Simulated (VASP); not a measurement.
```
CELL_PARAMETERS angstrom
     -1.59377     1.59801     1.57513
      1.59377    -1.59801     1.57513
      1.59377     1.59801    -1.57513
ATOMIC_POSITIONS crystal
  Mo 0.00000 0.00000 0.00000
```

The base run (VASP): PBE GGA, plane waves, VASP's PBE PAW potentials (set 64). Settings: 400 eV cut-off, 15×15×15 Γ-centred mesh, first-order Methfessel-Paxton smearing of 0.10 eV, potentials Mo_sv.

The k-point mesh is varied through KSPACING and KGAMMA, which both change between rows. ΔE counts from the most expensive run, KSPACING = 0.2, which is not the one with the finest spacing (0.16). The base run took about 20 core-seconds. Costs are core time on shared hosts, one run each; read them as rough ratios.

Pressures at a finite cut-off, here 400 eV, hold a Pulay part, which wasn't tested here.

```tsv
setting	cost over the base run	electronic steps	ΔE (meV/atom)	pressure (GPa)
KGAMMA = .FALSE., KSPACING = 0.6, KPOINTS file removed	about 1/7	12	-19.3	-6.87
KGAMMA = .TRUE., KSPACING = 0.5, KPOINTS file removed	about 1/6	11	-61.2	-4.91
KGAMMA = .TRUE., KSPACING = 0.25, KPOINTS file removed	within a factor of 2	11	-12.5	-4.69
base run	reference	11	4.2	-4.28
KGAMMA = .FALSE., KSPACING = 0.16, KPOINTS file removed	within a factor of 2	11	-0.6	-4.50
KGAMMA = .FALSE., KSPACING = 0.2, KPOINTS file removed	about 3 times	11	0.0	-4.50
```

Left out are runs that failed, have no time on record or changed the cell.

The compound is Mo in the bcc structure. The cell was not relaxed at this level, it is distorted from the ideal structure.
